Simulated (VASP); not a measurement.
## AlRh: electrostatic potential with r2SCAN

The system is AlRh.

```xyz
2
Lattice="2.9775 0.0000 0.0000 0.0000 2.9775 0.0000 0.0000 0.0000 2.9775" Properties=species:S:1:pos:R:3 pbc="T T T"
Rh    0.0000    0.0000    0.0000
Al    1.4888    1.4888    1.4888
```

The cell was built by a generator and needn't be a form met in nature.

```json
{
  "Program": "VASP 6.6.1",
  "Task": "electrostatic potential",
  "Functional": "r2SCAN",
  "Potentials or basis": "VASP PAW PBE potentials, release 64 (Rh_pv, Al)",
  "Cutoff": "520 eV",
  "k mesh": "14 × 14 × 14",
  "Occupations": "methfessel-paxton, width 0.1 eV",
  "Spin": "no spin polarisation",
  "Further INCAR settings": "ALGO = Normal; EDIFF = 1e-07"
}
```

* Pressure: 0.1 GPa
* Band gap on the k mesh: none (metal or under the smearing width)

Levels at points of the mesh, in eV from the Fermi level:
```
           k point  band 6  band 7  band 8  band 9  band 10  band 11  band 12  band 13
(0.00, 0.00, 0.00)   -5.22   -1.88   -1.88   -1.88     5.40     5.40     5.40     9.92
(0.50, 0.00, 0.00)   -4.46   -3.45   -3.45   -1.67     0.32     6.86    10.46    10.46
(0.50, 0.50, 0.00)   -3.09   -3.09   -2.75   -2.75    -0.55     3.67     4.75    10.62
(0.50, 0.50, 0.50)   -6.30   -0.47   -0.47    2.32     2.94     2.94     2.94     6.99
```

Run time: 110 s on 1 thread of Intel(R) Xeon(R) Platinum 8488C (Sapphire Rapids), on a shared host, peak memory 0.17 GiB.

Caveat: the PAW data sets were made with another functional, which shifts forces and pressure a little.
